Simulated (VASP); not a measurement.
# Mg2TeS (R-3m) in VASP: single point with r2SCAN

Aim: the single point of Mg2TeS with r2SCAN.

Program: VASP 6.6.1. These are calculated values, not measurements. Logs are shortened: lines on timing, memory, paths and dates and some standing lists are left out, and cuts for length are marked.

### Step 1. The cell of the first run

It takes space group R-3m (No. 166, trigonal). Conventional cell: a = 3.948 Å, b = 3.948 Å, c = 19.403 Å, α = 90.00°, β = 90.00°, γ = 120.00°. Within 3.6 Å of S (site symmetry -3m) lie 6 Mg at 2.70 Å. Within 3.8 Å of Te (site symmetry -3m) lie 6 Mg at 2.90 Å. Within 3.6 Å of Mg (site symmetry 3m) lie 3 S at 2.70 Å and 3 Te at 2.90 Å.

### Step 2. Single point, r2SCAN

POSCAR reads:

```
Mg2TeS
1.0
    1.9741106305      1.1397533040      6.4676540055
   -1.9741106305      1.1397533040      6.4676540055
    0.0000000000     -2.2795066078      6.4676540055
S Te Mg
1 1 2
Direct
    1.0000000000      0.0000000000      0.0000000000
    0.5000000000      0.5000000000      0.5000000000
    0.2586497307      0.2586497307      0.2586497307
    0.7413502693      0.7413502693      0.7413502693
```

INCAR.step1 reads:

```
SYSTEM = Mg2TeS
ALGO     = Normal         ! electronic algorithm
EDIFF    = 1E-4           ! SCF threshold, eV
ENCUT    = 520            ! plane-wave cutoff, eV
GGA      = PE             ! functional
ISMEAR   = 1              ! smearing method
LASPH    = .True.         ! aspherical terms in the spheres
LCHARG   = .False.        ! write CHGCAR
LREAL    = .False.        ! projectors in reciprocal space
LWAVE    = .True.         ! write WAVECAR
NBANDS   = 16             ! bands
NELM     = 80             ! most SCF steps
PREC     = Accurate       ! precision mode
SIGMA    = 0.001          ! smearing width, eV
```

INCAR.step2 reads:

```
SYSTEM = Mg2TeS
ALGO     = Normal         ! electronic algorithm
EDIFF    = 1E-6           ! SCF threshold, eV
ENCUT    = 520            ! plane-wave cutoff, eV
ISIF     = 2              ! what is computed and relaxed
ISMEAR   = 1              ! smearing method
ISTART   = 1            
LASPH    = .True.         ! aspherical terms in the spheres
LCHARG   = .False.        ! write CHGCAR
LMIXTAU  = .True.       
LREAL    = .False.        ! projectors in reciprocal space
LWAVE    = .False.        ! write WAVECAR
METAGGA  = R2SCAN         ! meta-GGA
NBANDS   = 16             ! bands
NELM     = 80             ! most SCF steps
PREC     = Accurate       ! precision mode
SIGMA    = 0.001          ! smearing width, eV
```

KPOINTS reads:

```
k-points
0
Gamma
  6 6 6
  0 0 0
```

Potentials or basis: VASP PAW PBE potentials, release 64 (S, Te, Mg).

Run with:

```
$ cat potpaw_PBE.64/S/POTCAR potpaw_PBE.64/Te/POTCAR potpaw_PBE.64/Mg/POTCAR > POTCAR
$ cp INCAR.step1 INCAR
$ mpirun -np 1 vasp_std > vasp.out
$ cp INCAR.step2 INCAR
$ mpirun -np 1 vasp_std > vasp.out
```

OUTCAR:

```text
SYSTEM = Mg2TeS
   EDIFF = 1E-6
   ENCUT = 520
   ISIF = 2
   ISMEAR = 1
   ISTART = 1
   LASPH = .True.
   LREAL = .False.
   METAGGA = R2SCAN
   NELM = 80
   PREC = Accurate

 ion  position               nearest neighbor table
   1  0.000  0.000  0.000-   4 2.70   3 2.70   4 2.70   4 2.70   3 2.70   3 2.70
   2  0.500  0.500  0.500-   3 2.90   4 2.90   3 2.90   3 2.90   4 2.90   4 2.90
   3  0.259  0.259  0.259-   1 2.70   1 2.70   1 2.70   2 2.90   2 2.90   2 2.90
   4  0.741  0.741  0.741-   1 2.70   1 2.70   1 2.70   2 2.90   2 2.90   2 2.90

  LATTYP: Found a trigonal (rhomboedric) cell.
 ALAT       =     6.8576015275
 COS(alpha) =     0.8342595637

  Lattice vectors:

 A1 = (   1.9741106305,   1.1397533040,   6.4676540055)
 A2 = (  -1.9741106305,   1.1397533040,   6.4676540055)
 A3 = (   0.0000000000,  -2.2795066078,   6.4676540055)

Analysis of symmetry for initial positions (statically):
=====================================================================
 Subroutine PRICEL returns:
 Original cell was already a primitive cell.

 Routine SETGRP: Setting up the symmetry group for a
 trigonal (rhombohedral) supercell.

 Subroutine GETGRP returns: Found 12 space group operations
 (whereof 12 operations were pure point group operations)
 out of a pool of 12 trial point group operations.

The static configuration has the point symmetry D_3d.

Analysis of symmetry for dynamics (positions and initial velocities):
=====================================================================
 Subroutine PRICEL returns:
 Original cell was already a primitive cell.

 Routine SETGRP: Setting up the symmetry group for a
 trigonal (rhombohedral) supercell.

 Subroutine GETGRP returns: Found 12 space group operations
 (whereof 12 operations were pure point group operations)
 out of a pool of 12 trial point group operations.

The dynamic configuration has the point symmetry D_3d.

 Subroutine INISYM returns: Found 12 space group operations
 (whereof 12 operations are pure point group operations),
 and found     1 'primitive' translations

----------------------------------------------------------------------------------------

                                     Primitive cell

  volume of cell :      87.3133

  direct lattice vectors                    reciprocal lattice vectors
     1.974110631  1.139753304  6.467654006     0.253278612  0.146230475  0.051538523
    -1.974110631  1.139753304  6.467654006    -0.253278612  0.146230475  0.051538523
     0.000000000 -2.279506608  6.467654006     0.000000000 -0.292460949  0.051538523

  length of vectors
     6.857601528  6.857601528  6.857601527     0.296967382  0.296967382  0.296967382

  position of ions in fractional coordinates (direct lattice)
     0.000000000  0.000000000  0.000000000
     0.500000000  0.500000000  0.500000000
     0.258649731  0.258649731  0.258649731
     0.741350269  0.741350269  0.741350269

  ion indices of the primitive-cell ions
   primitive index   ion index
                 1           1
                 2           2
                 3           3
                 4           4

----------------------------------------------------------------------------------------

 KPOINTS: k-points

Automatic generation of k-mesh.
 Grid dimensions read from file:
 generate k-points for:    6    6    6

 Generating k-lattice:

  Cartesian coordinates                     Fractional coordinates (reciprocal lattice)
     0.042213102  0.024371746  0.008589754     0.166666667  0.000000000 -0.000000000
    -0.042213102  0.024371746  0.008589754     0.000000000  0.166666667 -0.000000000
     0.000000000 -0.048743492  0.008589754    -0.000000000 -0.000000000  0.166666667

  Length of vectors
     0.049494564  0.049494564  0.049494564

  Shift w.r.t. Gamma in fractional coordinates (k-lattice)
     0.000000000  0.000000000  0.000000000

 Subroutine IBZKPT returns following result:
 ===========================================

 Found     32 irreducible k-points:

 Following reciprocal coordinates:
            Coordinates               Weight
  0.000000  0.000000  0.000000      1.000000
  0.166667  0.000000  0.000000      6.000000
  0.333333 -0.000000  0.000000      6.000000
  0.500000  0.000000  0.000000      3.000000
  0.166667  0.166667  0.000000      6.000000
  0.333333  0.166667  0.000000     12.000000
[... 16 lines left out ...]
  0.500000  0.500000  0.166667      6.000000
 -0.333333  0.500000  0.166667     12.000000
 [... further k-points ...]
   k-points           NKPTS =     32   k-points in BZ     NKDIM =     32   number of bands    NBANDS=     16
   number of dos      NEDOS =    301   number of ions     NIONS =      4
   total plane-waves  NPLWV = 157464
   dimension x,y,z NGX =    54 NGY =   54 NGZ =   54
   dimension x,y,z NGXF=   108 NGYF=  108 NGZF=  108
   ions per type =               1   1   2
   NGX,Y,Z   is equivalent  to a cutoff of  13.09, 13.09, 13.09 a.u.
   NGXF,Y,Z  is equivalent  to a cutoff of  26.18, 26.18, 26.18 a.u.
 SYSTEM =  Mg2TeS
   PREC   = accura    normal or accurate (medium, high low for compatibility)
   ISTART =      1    job   : 0-new  1-cont  2-samecut
   ICHARG =      0    charge: 1-file 2-atom 10-const
   ISPIN  =      1    spin polarized calculation?
   LNONCOLLINEAR =      F non collinear calculations
   LSORBIT =      F    spin-orbit coupling
   LASPH  =      T    aspherical Exc in radial PAW
   ENCUT  =  520.0 eV  38.22 Ry    6.18 a.u.  12.75 12.75 12.75*2*pi/ulx,y,z
   NELM   =     80;   NELMIN=  2; NELMDL=  0     # of ELM steps
   EDIFF  = 0.1E-05   stopping-criterion for ELM
   LREAL  =      F    real-space projection
   EDIFFG = 0.1E-04   stopping-criterion for IOM
   NSW    =      0    number of steps for IOM
   IBRION =     -1    ionic relax: 0-MD 1-quasi-New 2-CG
   NFREE  =      0    steps in history (QN), initial steepest desc. (CG)
   ISIF   =      2    stress and relaxation
   ISYM   =      2    0-nonsym 1-usesym 2-fastsym
   POTIM  = 0.5000    time-step for ionic-motion
   TEBEG  =    0.0;   TEEND  =   0.0 temperature during run
   PSTRESS=    0.0 pullay stress
   NELECT =      16.0000    total number of electrons
   NUPDOWN=      -1.0000    fix difference up-down
   EMIN   =  10.00;   EMAX   =-10.00  energy-range for DOS
   EFERMI =   0.00;   METHOD = LEGACY
   ISMEAR =     1;   SIGMA  =   0.00  broadening in eV -4-tet -1-fermi 0-gaus
   EFERMI_NEDOS =   21; number of points for ismear=-14 and -15
   IALGO  =     38    algorithm
   IMIX   =      4    mixing-type and parameters
     AMIX     =   0.40;   BMIX     =  1.00
     AMIX_MAG =   1.60;   BMIX_MAG =  1.00
  volume/ion in A,a.u.               =      21.83       147.30
  Fermi-wavevector in a.u.,A,eV,Ry     =   0.929868  1.757196 11.764342  0.864655
  Thomas-Fermi vector in A             =   2.056196
   LORBIT       =      0    0 simple, 1 ext, 2 COOP (PROOUT), +10 PAW based schemes
   METAGGA = R2SCAN    functional components
   LHFCALC =     F    Hartree Fock is set to
   AEXX    =    0.0000 exact exchange contribution
   IVDW    =     0    specifies the selected vdW correction
   LEPSILON=     F    determine dielectric tensor
   LRPA    =     F    only Hartree local field effects (RPA)
 non-spin polarized calculation
 Methfessel and Paxton  Order N= 1 SIGMA  =   0.00
  energy-cutoff  :      520.00
  volume of cell :       87.31
 maximum number of plane-waves:      2389
 NGX is ok and might be reduce to    54
   NGX = 25   NGY = 25   NGZ = 25

 number of electron      16.0000000 magnetization

 Free energy of the ion-electron system (eV)
  ---------------------------------------------------
  ext. energy  EPLUGINS =         0.00000000
  ---------------------------------------------------
  free energy    TOTEN  =       -46.66680657 eV

  energy without entropy =      -46.66680657  energy(sigma->0) =      -46.66680657

 E-fermi :   5.1542     XC(G=0):  -9.7299

 val. band max:        5.1139620869   @ k =   0.0000   0.0000   0.0000
 cond. band min:       6.0015788888   @ k =   0.5000   0.5000   0.0000
 fundamental gap:      0.8876168020
 Fermi energy:         5.1542158684

 k-point     1 :       0.0000    0.0000    0.0000
  band No.  band energies     occupation
      1      -8.9858      2.00000
      2      -6.7020      2.00000
      3      -0.8482      2.00000
      4       2.5223      2.00000
      5       2.5223      2.00000
      6       3.9050      2.00000
[... 8 lines left out ...]
     15      11.5700      0.00000
     16      12.8651      0.00000

 k-point     2 :       0.1667    0.0000    0.0000
  band No.  band energies     occupation
      1      -8.8243      2.00000
      2      -6.5138      2.00000
      3      -0.5183      2.00000
      4       1.5334      2.00000
      5       2.3248      2.00000
      6       3.4387      2.00000
[... 8 lines left out ...]
     15      12.2058      0.00000
     16      12.6209      0.00000

 k-point     3 :       0.3333   -0.0000    0.0000
  band No.  band energies     occupation
      1      -8.4656      2.00000
      2      -6.0583      2.00000
      3       0.0815      2.00000
      4       0.4665      2.00000
      5       1.2393      2.00000
      6       1.9837      2.00000
[... 8 lines left out ...]
     15      12.4354      0.00000
     16      13.1199      0.00000

 k-point     4 :       0.5000    0.0000    0.0000
  band No.  band energies     occupation
      1      -8.2632      2.00000
      2      -5.7693      2.00000
      3      -0.4124      2.00000
      4       0.2439      2.00000
      5       1.4204      2.00000
      6       1.8335      2.00000
[... 8 lines left out ...]
     15      12.4886      0.00000
     16      12.6478      0.00000
[... 324 lines left out ...]
 k-point    22 :      -0.1667    0.3333    0.1667
  band No.  band energies     occupation
      1      -8.2749      2.00000
      2      -5.7384      2.00000
      3      -0.3521      2.00000
      4       0.3628      2.00000
      5       1.1057      2.00000
      6       1.5013      2.00000
[... 8 lines left out ...]
     15      12.9258      0.00000
     16      14.0738      0.00000

 k-point    23 :       0.5000    0.5000    0.1667
  band No.  band energies     occupation
      1      -8.4387      2.00000
      2      -6.1171      2.00000
      3      -0.3509      2.00000
      4       0.4574      2.00000
      5       1.9031      2.00000
      6       2.2492      2.00000
[... 8 lines left out ...]
     15      13.7771      0.00000
     16      14.0240      0.00000

 k-point    24 :      -0.3333    0.5000    0.1667
  band No.  band energies     occupation
      1      -8.2634      2.00000
      2      -5.7570      2.00000
      3      -0.6176      2.00000
      4       0.1823      2.00000
      5       1.2117      2.00000
      6       2.3445      2.00000
[... 8 lines left out ...]
     15      13.6058      0.00000
     16      14.6559      0.00000

 [... further k-points ...]
[... 5 lines left out ...]
  --------------------------------------------------------------------------------------
  -------------------------------------------------------------------------------------
  Total       -0.1045723     -0.1045723     -0.1599065      0.0000000     -0.0000000     -0.0000000
  in kB       -1.9188754     -1.9188754     -2.9342449      0.0000000     -0.0000000     -0.0000000
  external PRESSURE =      -2.2573319 kB  Pullay stress =       0.0000000 kB

 VOLUME and BASIS-vectors are now :
 -----------------------------------------------------------------------------
  energy-cutoff  :      520.00
  volume of cell :       87.31
      direct lattice vectors                 reciprocal lattice vectors
     1.974110631  1.139753304  6.467654006     0.253278612  0.146230475  0.051538523
    -1.974110631  1.139753304  6.467654006    -0.253278612  0.146230475  0.051538523
     0.000000000 -2.279506608  6.467654006     0.000000000 -0.292460949  0.051538523

 POSITION                                       TOTAL-FORCE (eV/Angst)
 -----------------------------------------------------------------------------------
      0.00000      0.00000      0.00000        -0.000000      0.000000     -0.000000
      0.00000      0.00000      9.70148         0.000000      0.000000     -0.000000
      0.00000      0.00000      5.01857        -0.000000      0.000000      0.007695
      0.00000      0.00000     14.38439        -0.000000     -0.000000     -0.007695
 -----------------------------------------------------------------------------------
    total drift:                               -0.000000     -0.000000     -0.000000

  FREE ENERGIE OF THE ION-ELECTRON SYSTEM (eV)
  ---------------------------------------------------
  free  energy   TOTEN  =       -46.6668065681 eV

  energy  without entropy=      -46.6668065681  energy(sigma->0) =      -46.66680657
```

It took 12 min on 1 thread of AMD EPYC 7R43 (Zen 3), shared host; peak memory 0.41 GiB.

What came out:

* Free energy: -46.6668 eV
* Pressure: -0.2 GPa
* Largest force: 0.008 eV/Å
* Band gap on the k mesh: 0.89 eV, indirect (least direct gap 1.69 eV)

Forces on the atoms (eV/Å):
```
S    0.000  0.000  0.000
Te   0.000  0.000  0.000
Mg   0.000  0.000  0.008
Mg   0.000  0.000 -0.008
```

Levels at points of the mesh, in eV from the valence-band top:
```csv
k point,band 4,band 5,band 6,band 7,band 8,band 9,band 10,band 11,band 12,band 13
"(0.00, 0.00, 0.00)",-2.59,-2.59,-1.21,0.00,0.00,1.69,4.33,4.96,4.96,6.41
"(0.50, 0.00, 0.00)",-4.87,-3.69,-3.28,-3.00,-1.38,2.52,2.62,5.14,5.83,6.94
"(0.50, 0.50, 0.00)",-5.24,-3.39,-2.97,-1.58,-1.10,0.89,2.91,3.61,5.06,5.07
"(0.50, 0.50, 0.50)",-3.99,-2.58,-2.58,-0.08,-0.08,2.76,4.82,5.67,5.67,6.15
```

Caveat: the PAW data sets were made with another functional, which shifts forces and pressure a little; spin-orbit coupling is left out, which moves the levels of the heavy elements.
